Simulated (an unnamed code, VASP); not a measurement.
# InSe in two plane-wave programs, part 2 of 2

Aim: how closely do two programs agree when they are given the same cell, functional and k mesh? Of the first pair: The structure shown is the start of the unnamed-code relaxation below; VASP solves that cell, so the two are compared at the walk's first step.

VASP 6.6.1 and the unnamed code.

So far: The structure; the unnamed code: relaxation, PBE with D3(BJ); VASP: single point, PBE with D3(BJ), start cell, pair 1.

## (3) VASP: single point, PBE with D3(BJ), start cell, pair 1 (continued)

Level of this step: PBE with D3(BJ); plane waves and PAW (In_d, Se) (VASP).

Numbers of over 12 decimals in the logs are rounded to 6 here.

OUTCAR, selected parts (step 3):

```text
ion  position               nearest neighbor table
   1  0.333  0.667  0.537-   3 2.68   3 2.68   3 2.68   2 2.82
   2  0.333  0.667  0.463-   4 2.68   4 2.68   4 2.68   1 2.82
   3  0.667  0.333  0.571-   1 2.68   1 2.68   1 2.68
   4  0.667  0.333  0.429-   2 2.68   2 2.68   2 2.68

  LATTYP: Found a hexagonal cell.
 ALAT       =     4.0900000000
 C/A-ratio  =     9.2665036675

 Subroutine GETGRP returns: Found 12 space group operations
 (whereof 12 operations were pure point group operations)

The static configuration has the point symmetry D_3h.

 Found      7 irreducible k-points:

   k-points           NKPTS =      7   k-points in BZ     NKDIM =      7   number of bands    NBANDS=     25

   dimension x,y,z NGX =    28 NGY =   28 NGZ =  250
   dimension x,y,z NGXF=    56 NGYF=   56 NGZF=  500

   ENCUT  =  400.0 eV  29.40 Ry    5.42 a.u.   6.67  6.67 61.81*2*pi/ulx,y,z

   NELECT =      38.0000    total number of electrons

 k-points in reciprocal lattice and weights: Automatic mesh
   0.00000000  0.00000000  0.00000000       0.028
   0.16666667  0.00000000  0.00000000       0.167
   0.33333333  0.00000000  0.00000000       0.167
   0.50000000  0.00000000  0.00000000       0.083
   0.16666667  0.16666667  0.00000000       0.167
   0.33333333  0.16666667  0.00000000       0.333
   0.33333333  0.33333333  0.00000000       0.056

 dipolmoment           0.000000      0.000000      0.000000 electrons x Angstroem

 average (electrostatic) potential at core
       1-104.5030       2-104.5030       3 -61.3627       4 -61.3627

 E-fermi :  -3.2503

 k-point     1 :       0.0000    0.0000    0.0000
  band No.  band energies     occupation
    ...
     15      -4.5501      2.00000
     16      -4.5501      2.00000
     17      -4.4765      2.00000
     18      -4.4765      2.00000
     19      -4.0018      2.00000
     20      -2.5666      0.00000
     21      -1.3495      0.00000
     22       0.9075      0.00000
     23       0.9075      0.00000
     24       1.6023      0.00000
    ...

 k-point     2 :       0.1667    0.0000    0.0000
  band No.  band energies     occupation
    ...
     15      -5.6569      2.00000
     16      -5.4038      2.00000
     17      -4.8401      2.00000
     18      -4.7339      2.00000
     19      -3.9341      2.00000
     20      -1.6476      0.00000
     21      -0.6443      0.00000
     22       0.2444      0.00000
     23       1.1295      0.00000
     24       1.2211      0.00000
    ...

 k-point     3 :       0.3333    0.0000    0.0000
  band No.  band energies     occupation
    ...
     15      -6.5268      2.00000
     16      -5.6220      2.00000
     17      -5.3274      2.00000
     18      -5.1736      2.00000
     19      -4.2970      2.00000
     20      -1.5030      0.00000
     21      -1.4978      0.00000
     22       0.5261      0.00000
     23       0.7448      0.00000
     24       1.2450      0.00000
    ...

 Edisp (eV)   -0.85642

  Total      -0.99321    -0.99321    -0.46000     0.00000     0.00000     0.00000
  in kB      -2.89824    -2.89824    -1.34232     0.00000     0.00000     0.00000
  external pressure =       -2.38 kB  Pullay stress =        0.00 kB

  energy-cutoff  :      400.00
  volume of cell :      549.06
      direct lattice vectors                 reciprocal lattice vectors
     4.090000000  0.000000000  0.000000000     0.244498778  0.141161431  0.000000000
    -2.045000000  3.542044000  0.000000000     0.000000000  0.282322862  0.000000000
     0.000000000  0.000000000 37.900000000     0.000000000  0.000000000  0.026385224

 POSITION                                       TOTAL-FORCE (eV/Angst)
 -----------------------------------------------------------------------------------
      0.00000      2.36136     20.36000        -0.000000     -0.000000     -0.056700
      0.00000      2.36136     17.54000        -0.000000      0.000000      0.056700
      2.04500      1.18068     21.63000         0.000000     -0.000000     -0.046985
      2.04500      1.18068     16.27000         0.000000     -0.000000      0.046985
 -----------------------------------------------------------------------------------
    total drift:                               -0.000000     -0.000057      0.000000

  FREE ENERGIE OF THE ION-ELECTRON SYSTEM (eV)
  ---------------------------------------------------
  free  energy   TOTEN  =       -15.0685955876 eV

  energy  without entropy=      -15.0685955876  energy(sigma->0) =      -15.06859559

 vacuum level on the upper side and lower side of the slab         1.992         1.992

 total charge
# of ion       s       p       d       tot
------------------------------------------
    1        0.859   0.633   9.879  11.372
    2        0.859   0.633   9.879  11.372
    3        1.470   2.325   0.019   3.814
    4        1.470   2.325   0.019   3.814
--------------------------------------------------
tot          4.659   5.916  19.797  30.372

[... 3 further parts left out ...]
```

## (4) Comparison

Known differences besides the potentials themselves: the unnamed code cuts the interaction across the vacuum, VASP repeats the sheet with a dipole correction (LDIPOL); the data sets hold 58 valence electrons in the unnamed code (on its default PAW (the set named soft_2) files) and 38 in VASP; the cutoff is 420 eV in the unnamed code and 400 eV in VASP. Total energies have different zeros and are not compared.

Forces (eV/Å; atoms numbered as in POSCAR):

| atom | unnamed code x, y, z | VASP x, y, z |
| --- | --- | --- |
| In1 | 0.000, 0.000, -0.044 | 0.000, 0.000, -0.057 |
| In2 | 0.000, 0.000, 0.044 | 0.000, 0.000, 0.057 |
| Se3 | 0.000, 0.000, -0.061 | 0.000, 0.000, -0.047 |
| Se4 | 0.000, 0.000, 0.061 | 0.000, 0.000, 0.047 |

The forces differ by 7.7 meV/Å r.m.s., which is 25.6 % of the r.m.s. force of 0.030 eV/Å (both taken over all components). Where the cell holds vacuum, a pressure given here is an average over it and none of the material.

## (5) the unnamed code: relaxation, PBE with D3(BJ)

This run makes the geometry at which the two programs are then compared.

The structure compared here is the end of the unnamed-code relaxation.

This is the run of step 2 again, met here at its other cell.

## (6) VASP: single point, PBE with D3(BJ), relaxed cell, pair 2

The same cell, functional, mesh and smearing now go to VASP, with its own data sets.

INCAR

```
SYSTEM = InSe
PREC = Accurate
ENCUT = 400
EDIFF = 1E-06
NELM = 120
ISMEAR = -1
SIGMA = 0.02
LREAL = .FALSE.
ALGO = Normal
GGA = PE
IVDW = 12
NBANDS = 25
LORBIT = 11
LWAVE = .FALSE.
LCHARG = .FALSE.
ISIF = 2
LDIPOL = .TRUE.
IDIPOL = 3
DIPOL = 0.5 0.5 0.5
LVHAR = .TRUE.
LASPH = .TRUE.
GGA_COMPAT = .FALSE.
EFERMI = MIDGAP
NELMDL = -8
```

POSCAR

```
InSe
1.0
    4.0285637739      0.0000000000      0.0000000000
   -2.0142818869      3.4888385689      0.0000000000
    0.0000000000      0.0000000000     37.9000000000
In Se
2 2
Direct
    0.3333333333      0.6666666667      0.5368699516
    0.3333333333      0.6666666667      0.4631300484
    0.6666666667      0.3333333333      0.5710195975
    0.6666666667      0.3333333333      0.4289804025
```

KPOINTS

```
Automatic mesh
0
Gamma
6 6 1
0 0 0
```

PAW data sets: In_d and Se (PBE family, release 64).

Command:

```sh
$ mpirun -np 1 vasp_std
```

Log:

```text
[... set-up lines as in an earlier step ...]
 entering main loop
       N       E                     dE             d eps       ncg     rms          rms(c)
DAV:   1     0.269551340426E+03    0.26955E+03   -0.12922E+04   430   0.920E+02
DAV:   2     0.169701376905E+02   -0.25258E+03   -0.25028E+03   412   0.269E+02
DAV:   3    -0.137888198399E+02   -0.30759E+02   -0.30603E+02   475   0.113E+02
DAV:   4    -0.146409876993E+02   -0.85217E+00   -0.85095E+00   403   0.244E+01
[...]
DAV:  23    -0.141977908641E+02   -0.30873E-05   -0.10560E-07   286   0.106E-03    0.177E-04
DAV:  24    -0.141977921102E+02   -0.12461E-05   -0.24876E-08   254   0.829E-04    0.122E-04
DAV:  25    -0.141977926607E+02   -0.55054E-06   -0.94149E-09   261   0.458E-04
   1 F= -.15082957E+02 E0= -.15082957E+02  d E =-.140983E-18
```

Parts of OUTCAR (step 6):

```text
 Edisp (eV)   -0.88516

  Total      -0.00325    -0.00325    -0.00523    -0.00000    -0.00000    -0.00000
  in kB      -0.00978    -0.00978    -0.01573    -0.00000    -0.00000    -0.00000
  external pressure =       -0.01 kB  Pullay stress =        0.00 kB

 POSITION                                       TOTAL-FORCE (eV/Angst)
 -----------------------------------------------------------------------------------
     -0.00000      2.32589     20.34737         0.000000      0.000000     -0.014775
     -0.00000      2.32589     17.55263        -0.000000      0.000000      0.014775
      2.01428      1.16295     21.64164        -0.000000      0.000000      0.014820
      2.01428      1.16295     16.25836        -0.000000     -0.000000     -0.014820
 -----------------------------------------------------------------------------------
    total drift:                                0.000000     -0.000000      0.000000

  FREE ENERGIE OF THE ION-ELECTRON SYSTEM (eV)
  ---------------------------------------------------
  free  energy   TOTEN  =       -15.0829572134 eV

  energy  without entropy=      -15.0829572134  energy(sigma->0) =      -15.08295721

[... 1 part as in an earlier step ...]

[... 2 further parts left out ...]
[key lines of the parts left out:]
E-fermi :  -3.1370
```

## (7) Differences

What differs besides the data sets and the points named for the pairs above, as far as they apply: the data sets hold 58 valence electrons in the unnamed code (on its default PAW (the set named soft_2) files) and 38 in VASP. Total energies have different zeros and are not compared.

Both answers:

| quantity | unnamed code | VASP | difference |
| --- | --- | --- | --- |
| gap on the k mesh (eV) | 1.624 | 1.612 | +0.012 |

The largest component of a force difference here is 15 meV/Å. A gap on the mesh is an upper bound, since the band edges may lie between its points. Where the cell holds vacuum, a pressure given here is an average over it and none of the material.

## (8) Summary of results

```
r.m.s. force difference (single point, PBE with D3(BJ), start cell, pair 1)           : 7.7 meV/Å
difference in gap on the k mesh (single point, PBE with D3(BJ), relaxed cell, pair 2) : 0.012 eV
r.m.s. force difference (single point, PBE with D3(BJ), relaxed cell, pair 2)         : 8.3 meV/Å
```

**Reading.** The r.m.s. force difference is 8.3 meV/Å (single point, PBE with D3(BJ), relaxed cell, pair 2), within the 12 meV/Å picked in this series as the mark of a large difference. The data sets hold unlike numbers of valence electrons (58 in the unnamed code and 38 in VASP), so part of the differences may come from the potentials. Such differences can come from data sets, numerical settings and the points named under the comparisons, not from the functional's error against experiment.

[Lines on the potential files, build, host, timing and source positions are cut from VASP's logs without a mark.]

[Logs are printed without paths, hosts, clocks, repeated set-up lines and the standing remarks that a program may print on its own settings, such as how far it seeks lower states.]

[Hosts, paths, dates, database ids (printed as entryN), source tags and the programs' standing remarks are cut or masked in the printed files.]

[VASP runs that did not converge can be left out without a line of their own.]
